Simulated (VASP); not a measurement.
Computed with PBEsol GGA, VASP's PBE PAW potentials (set 64) (plane waves; VASP 6.6.1).

The input files of a VASP run:

**POSCAR**
```
P
1
    0.0000000000     1.9398770000     1.9398770000
    1.9398770000     0.0000000000     1.9398770000
    1.9398770000     1.9398770000     0.0000000000
P
1
Direct
  0.0000000000   0.0000000000   0.0000000000
```

**INCAR**
```
ALGO=Normal
EDIFF=1E-6
EDIFFG=-0.01
ENCUT=400
GGA=PS
IBRION=2
ISIF=3
ISMEAR=0
LASPH=T
LCHARG=F
LREAL=F
LWAVE=F
NELM=100
NSW=60
PREC=Accurate
SIGMA=0.05
SYSTEM=P
```

KPOINTS:
```
K-points
0
Gamma
  11 11 11
```

POTCAR, in this order: P (PBE.64 set). Program: vasp_std.

Output

OSZICAR:
```
       N       E                     dE             d eps       ncg     rms          rms(c)
DAV:   1     0.590340659888E+00    0.59034E+00   -0.17910E+03   690   0.484E+02
DAV:   2    -0.498753658623E+01   -0.55779E+01   -0.53867E+01   990   0.584E+01
DAV:   3    -0.504438932321E+01   -0.56853E-01   -0.56822E-01   822   0.655E+00
DAV:   4    -0.504448484778E+01   -0.95525E-04   -0.95524E-04  1002   0.274E-01
DAV:   5    -0.504448501068E+01   -0.16290E-06   -0.16253E-06   816   0.783E-03    0.394E+00
DAV:   6    -0.503540064068E+01    0.90844E-02   -0.61613E-03   840   0.521E-01    0.228E+00
DAV:   7    -0.503173974889E+01    0.36609E-02   -0.98505E-03   714   0.660E-01    0.133E-01
DAV:   8    -0.503172582661E+01    0.13922E-04   -0.91122E-05   954   0.809E-02    0.255E-02
DAV:   9    -0.503172545567E+01    0.37094E-06   -0.56900E-07   762   0.790E-03
   1 F= -.50317255E+01 E0= -.50308664E+01  d E =-.503173E+01
       N       E                     dE             d eps       ncg     rms          rms(c)
DAV:   1    -0.505302395440E+01   -0.21298E-01   -0.54078E-01   684   0.493E+00    0.811E-01
DAV:   2    -0.504256661636E+01    0.10457E-01   -0.83641E-03   744   0.861E-01    0.419E-01
DAV:   3    -0.503798688921E+01    0.45797E-02   -0.93774E-03   696   0.635E-01    0.101E-01
DAV:   4    -0.503798155706E+01    0.53321E-05   -0.26403E-05   972   0.562E-02    0.622E-02
DAV:   5    -0.503798059156E+01    0.96551E-06   -0.20255E-06   714   0.137E-02
   2 F= -.50379806E+01 E0= -.50370213E+01  d E =-.625514E-02
       N       E                     dE             d eps       ncg     rms          rms(c)
DAV:   1    -0.503917296292E+01   -0.11914E-02   -0.23371E-02   684   0.101E+00    0.168E-01
DAV:   2    -0.503872194419E+01    0.45102E-03   -0.36924E-04   756   0.182E-01    0.878E-02
DAV:   3    -0.503852092663E+01    0.20102E-03   -0.41698E-04   684   0.134E-01    0.210E-02
DAV:   4    -0.503851991358E+01    0.10130E-05   -0.11655E-06   768   0.118E-02    0.133E-02
DAV:   5    -0.503851858755E+01    0.13260E-05   -0.11017E-07   366   0.331E-03    0.586E-04
DAV:   6    -0.503851857284E+01    0.14702E-07   -0.50794E-09   354   0.793E-04
   3 F= -.50385186E+01 E0= -.50376789E+01  d E =-.679312E-02
```

File OUTCAR:
```
------------------------ aborting loop because EDIFF is reached ----------------------------------------
  FORCE on cell =-STRESS in cart. coord.  units (eV):
  Direction    XX          YY          ZZ          XY          YZ          ZX
  --------------------------------------------------------------------------------------
  Total        0.0037584      0.0037584      0.0037584      0.0000000     -0.0000000      0.0000000
  in kB        0.4288738      0.4288738      0.4288738      0.0000000     -0.0000000      0.0000000
  external PRESSURE =       0.4288738 kB  Pullay stress =       0.0000000 kB
  volume of cell :       14.04
      direct lattice vectors                 reciprocal lattice vectors
    -0.000000000  1.914784652  1.914784652    -0.261125970  0.261125970  0.261125970
     1.914784652 -0.000000000  1.914784652     0.261125970 -0.261125970  0.261125970
     1.914784652  1.914784652  0.000000000     0.261125970  0.261125970 -0.261125970
 POSITION                                       TOTAL-FORCE (eV/Angst)
 -----------------------------------------------------------------------------------
      0.00000      0.00000      0.00000         0.000000      0.000000     -0.000000
 -----------------------------------------------------------------------------------
    total drift:                                0.000000     -0.000000      0.000000
  FREE ENERGIE OF THE ION-ELECTRON SYSTEM (eV)
  ---------------------------------------------------
  free  energy   TOTEN  =        -5.0385185728 eV

  energy  without entropy=       -5.0368391874  energy(sigma->0) =       -5.03767888

 reached required accuracy - stopping structural energy minimisation
```
(Selected blocks of OUTCAR.)

**CONTCAR**
```
P
   1.00000000000000
    -0.0000000000000000    1.9147846522103755    1.9147846522103755
     1.9147846522103755   -0.0000000000000000    1.9147846522103755
     1.9147846522103755    1.9147846522103755    0.0000000000000000
  P
     1
Direct
     0.0000000000000000    0.0000000000000000    0.0000000000000000
```

### OUTCAR
```
 val. band max:       10.1760242221   @ k =  -0.1818   0.1818   0.0000

 cond. band min:      10.2505543723   @ k =   0.4545   0.2727   0.0909


 Fermi energy:        10.2451969489

 k-point     1 :       0.0000    0.0000    0.0000
  band No.  band energies     occupation
      1      -6.4643      2.00000
      2      17.3794      0.00000
      3      17.3794      0.00000
      4      17.3794      0.00000
      5      21.7796      0.00000
      6      21.7796      0.00000

 k-point     2 :       0.0909    0.0000    0.0000
  band No.  band energies     occupation
      1      -6.2267      2.00000
      2      15.4965      0.00000
      3      17.0245      0.00000
      4      17.0245      0.00000
      5      21.9394      0.00000
      6      22.3635      0.00000

 k-point     3 :       0.1818    0.0000    0.0000
  band No.  band energies     occupation
      1      -5.5166      2.00000
      2      12.0448      0.00000
      3      16.3691      0.00000
      4      16.3691      0.00000
      5      21.7638      0.00000
      6      23.1375      0.00000

 k-point     4 :       0.2727    0.0000    0.0000
  band No.  band energies     occupation
      1      -4.3447      2.00000
      2       8.4993      2.00000
      3      15.8177      0.00000
      4      15.8177      0.00000
      5      21.4685      0.00000
      6      22.4897      0.00000

 k-point     5 :       0.3636    0.0000    0.0000
  band No.  band energies     occupation
      1      -2.7417      2.00000
      2       5.2344      2.00000
      3      15.4740      0.00000
      4      15.4740      0.00000
      5      21.2790      0.00000
      6      21.4770      0.00000

 k-point     6 :       0.4545    0.0000    0.0000
  band No.  band energies     occupation
      1      -0.8841      2.00000
      2       2.5292      2.00000
      3      15.3219      0.00000
      4      15.3219      0.00000
      5      20.8766      0.00000
      6      20.8766      0.00000
...
```

This fcc cell is a metal: the "val. band max" and "cond. band min" above are only the mesh's levels nearest the Fermi energy, not the edges of a gap.

Energy and stress use the plane-wave basis of the starting cell.

The structure was generated: P was put into the fcc type (Fm-3m), which need not be its known phase. This run relaxes it. Symmetry was kept, so distortions that lower it aren't found.
